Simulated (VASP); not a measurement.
These are r2SCAN+rVV10, VASP's PBE PAW potentials (set 64) (plane waves; VASP) values and carry that method's errors.

A VASP calculation is set up with these files.

**KPOINTS**
```
Automatic mesh
0
Gamma
12 12 10
0 0 0
```

### INCAR
```
# general
SYSTEM   = MoP
PREC     = Accurate
ENCUT    = 400
LREAL    = .FALSE.
LASPH    = .TRUE.

# electronic loop
EDIFF    = 1E-6
NELM     = 100
ALGO     = Normal
LMAXMIX  = 4
LMIXTAU  = .TRUE.

# smearing
ISMEAR   = 1
SIGMA    = 0.1

# functional
METAGGA  = R2SCAN
LUSE_VDW = .TRUE.
BPARAM   = 11.95
CPARAM   = 0.0093

# ions
IBRION   = 2
NSW      = 60
ISIF     = 3
EDIFFG   = -0.01

# output
LWAVE    = .FALSE.
LCHARG   = .FALSE.
```

POSCAR:
```
MoP
1
    3.2247718018     0.0000000000     0.0000000000
   -1.6123859009     2.7927344256     0.0000000000
    0.0000000000     0.0000000000     3.1829226303
Mo P
1 1
Direct
  0.0000000000   0.0000000000   0.0000000000
  0.3333330000   0.6666670000   0.5000000000
```

POTCAR, in this order: Mo_sv P (PBE.64 set). Program: vasp_std.

Question: What will the output report for the number of irreducible k-points (NKPTS), number of bands (NBANDS), largest plane-wave count, number of space-group operations, FFT grid (NGX, NGY, NGZ)?

Answer: 
```json
{
 "number of irreducible k-points (NKPTS)": "114",
 "number of bands (NBANDS)": "13",
 "largest_plane_wave_count": "532",
 "number_of_space_group_operations": "12",
 "FFT grid (NGX, NGY, NGZ)": "24 × 24 × 24"
}
```

The structure comes from a measured MoP entry (P-6m2) of the Crystallography Open Database, whose conditions weren't checked. This run relaxes it. Symmetry was kept, so distortions that lower it aren't found. The start is the result of an earlier pass. The electron count is odd and the run is not spin-polarised, which forces a metal.
